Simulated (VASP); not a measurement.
Computed with PBE GGA, VASP's PBE PAW potentials (set 64) (plane waves; VASP).

The input files of a VASP run:

**INCAR**
```
SYSTEM = Pd
PREC = Accurate; ENCUT = 400; LREAL = .FALSE.
LASPH = .TRUE.; ISYM = 1
EDIFF = 1E-6; NELM = 100; ALGO = Normal
LMAXMIX = 4
ISMEAR = 1; SIGMA = 0.1
GGA = PE
ISIF = 2
LWAVE = .FALSE.; LCHARG = .FALSE.
```

### KPOINTS
```
Automatic mesh
0
Gamma
14 14 14
0 0 0
```

**POSCAR**
```
Pd
1
    0.0000000000     1.9509360000     1.9695580000
    1.9617100000     0.0000000000     1.9695580000
    1.9617100000     1.9509360000     0.0000000000
Pd
1
Direct
  0.0000000000   0.0000000000   0.0000000000
```

POTCAR, in this order: Pd (PBE.64 set). Program: vasp_std.

Problem. Estimate the energy per atom (σ→0), pressure, band gap (on the k-mesh).

Solution. 
```yaml
energy per atom (σ→0): -5.203 eV/atom
band gap (on the k-mesh): none (metal, semimetal or under 0.01 eV)
pressure: 2.29 GPa
```

**OSZICAR**
```
...
DAV:   5    -0.548717562641E+01   -0.19546E-04   -0.19547E-04  8733   0.117E-01    0.729E+00
DAV:   6    -0.521688341748E+01    0.27029E+00   -0.12634E+00  7886   0.106E+01    0.359E+00
DAV:   7    -0.520771430966E+01    0.91691E-02   -0.39324E-03  8353   0.607E-01    0.195E+00
DAV:   8    -0.520404585413E+01    0.36685E-02   -0.10162E-03  8108   0.260E-01    0.379E-02
DAV:   9    -0.520405088193E+01   -0.50278E-05   -0.91777E-06  9859   0.316E-02    0.131E-02
DAV:  10    -0.520405412589E+01   -0.32440E-05   -0.14568E-06  8389   0.130E-02    0.302E-03
DAV:  11    -0.520405389893E+01    0.22697E-06   -0.25020E-08  4158   0.169E-03
   1 F= -.52040539E+01 E0= -.52034719E+01  d E =-.174587E-02
```

The crystal is fcc Pd with its lattice slightly strained from cubic to orthorhombic (Fmmm). The cell was not relaxed at this level, and the run is not spin-polarised. The run is one of a series of settings (ISYM = 1 against the base run), some of them coarse on purpose.
